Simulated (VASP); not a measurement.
Method: PBE GGA, VASP's PBE PAW potentials (set 64) (plane waves; VASP).

Input for VASP

### INCAR
```
! general
SYSTEM   =  Si2Mo
PREC     =  Accurate
ENCUT    =  300   ! plane-wave cut-off (eV)
LREAL    =  F
LASPH    =  T   ! aspherical one-centre terms

! electronic loop
EDIFF    =  1E-6   ! SCF stop (eV)
NELM     =  100   ! most electronic steps
ALGO     =  Normal   ! blocked Davidson
LMAXMIX  =  4

! smearing
ISMEAR   =  -1   ! Fermi-Dirac
SIGMA    =  0.1   ! width (eV)

! functional
GGA      =  PE   ! PBE

! ions
ISIF     =  2   ! forces and stress, cell fixed

! output
LWAVE    =  F
LCHARG   =  F
```

File POSCAR:
```
Si2Mo
1.0
 -1.6242390000   1.6242390000   3.9620270000
  1.6242390000  -1.6242390000   3.9620270000
  1.6242390000   1.6242390000  -3.9620270000
Si Mo
2 1
Cart
 -0.0000000000   0.0000000000   5.2660885668
  0.0000000000  -0.0000000000   2.6579654332
  0.0000000000   0.0000000000   0.0000000000
```

**KPOINTS**
```
Regular mesh
0
G
  1 1 1
0 0 0
```

POTCAR, in this order: Si Mo_sv (PBE.64 set). Program: vasp_std.

Output of the run:

File OSZICAR:
```
       N       E                     dE             d eps       ncg     rms          rms(c)
DAV:   1     0.684845115122E+02    0.68485E+02   -0.88316E+03    38   0.931E+02
DAV:   2    -0.151492927533E+02   -0.83634E+02   -0.82963E+02    37   0.226E+02
DAV:   3    -0.169633242745E+02   -0.18140E+01   -0.18112E+01    44   0.293E+01
DAV:   4    -0.169757834908E+02   -0.12459E-01   -0.12459E-01    30   0.264E+00
DAV:   5    -0.169760425853E+02   -0.25909E-03   -0.25910E-03    44   0.303E-01    0.207E+01
DAV:   6    -0.163434635315E+02    0.63258E+00   -0.59002E+00    30   0.863E+00    0.154E+01
DAV:   7    -0.164617767480E+02   -0.11831E+00   -0.13596E+01    30   0.105E+01    0.694E+00
DAV:   8    -0.159758201283E+02    0.48596E+00   -0.58250E-01    30   0.432E+00    0.255E+00
DAV:   9    -0.159317294497E+02    0.44091E-01   -0.15313E-01    45   0.207E+00    0.134E+00
DAV:  10    -0.159255159179E+02    0.62135E-02   -0.27395E-02    30   0.834E-01    0.752E-01
DAV:  11    -0.159221068915E+02    0.34090E-02   -0.66213E-03    30   0.480E-01    0.193E-01
DAV:  12    -0.159220434525E+02    0.63439E-04   -0.24145E-04    30   0.115E-01    0.926E-02
DAV:  13    -0.159219978033E+02    0.45649E-04   -0.56599E-05    30   0.451E-02    0.156E-02
DAV:  14    -0.159219996550E+02   -0.18517E-05   -0.33279E-06    30   0.149E-02    0.966E-03
DAV:  15    -0.159219992433E+02    0.41170E-06   -0.13119E-07    15   0.289E-03
   1 F= -.15921999E+02 E0= -.15816697E+02  d E =-.210605E+00
```

**OUTCAR**
```
------------------------ aborting loop because EDIFF is reached ----------------------------------------
  FORCE on cell =-STRESS in cart. coord.  units (eV):
  Direction    XX          YY          ZZ          XY          YZ          ZX
  --------------------------------------------------------------------------------------
  Total        3.6752592      3.6752592      8.2448467      0.0000000      0.0000000      0.0000000
  in kB      140.8384594    140.8384594    315.9481935      0.0000000      0.0000000      0.0000000
  external PRESSURE =     199.2083708 kB  Pullay stress =       0.0000000 kB
  volume of cell :       41.81
      direct lattice vectors                 reciprocal lattice vectors
    -1.624239000  1.624239000  3.962027000     0.000000000  0.307836470  0.126198029
     1.624239000 -1.624239000  3.962027000     0.307836470  0.000000000  0.126198029
     1.624239000  1.624239000 -3.962027000     0.307836470  0.307836470  0.000000000
 POSITION                                       TOTAL-FORCE (eV/Angst)
 -----------------------------------------------------------------------------------
      0.00000      0.00000      5.26609         0.000000      0.000000     -0.881121
      0.00000      0.00000      2.65797        -0.000000     -0.000000      0.881121
      0.00000      0.00000      0.00000        -0.000000     -0.000000      0.000000
 -----------------------------------------------------------------------------------
    total drift:                                0.000000     -0.000000      0.000000
  FREE ENERGIE OF THE ION-ELECTRON SYSTEM (eV)
  ---------------------------------------------------
  free  energy   TOTEN  =       -15.9219992433 eV

  energy  without entropy=      -15.7113940210  energy(sigma->0) =      -15.81669663
```
(Selected blocks of OUTCAR.)

At this cut-off the stress carries a Pulay error, which pulls relaxed volumes low.

The structure comes from a computed database's Si2Mo entry; how it stands against other phases isn't given here. The cell was not relaxed at this level. The k-mesh is coarse (spacing up to 2.74 per Å, 2π included), so the numbers may not be converged in it. The run is one of a series of settings (KPOINTS 1×1×1 Γ-centred mesh against the base run), some of them coarse on purpose.
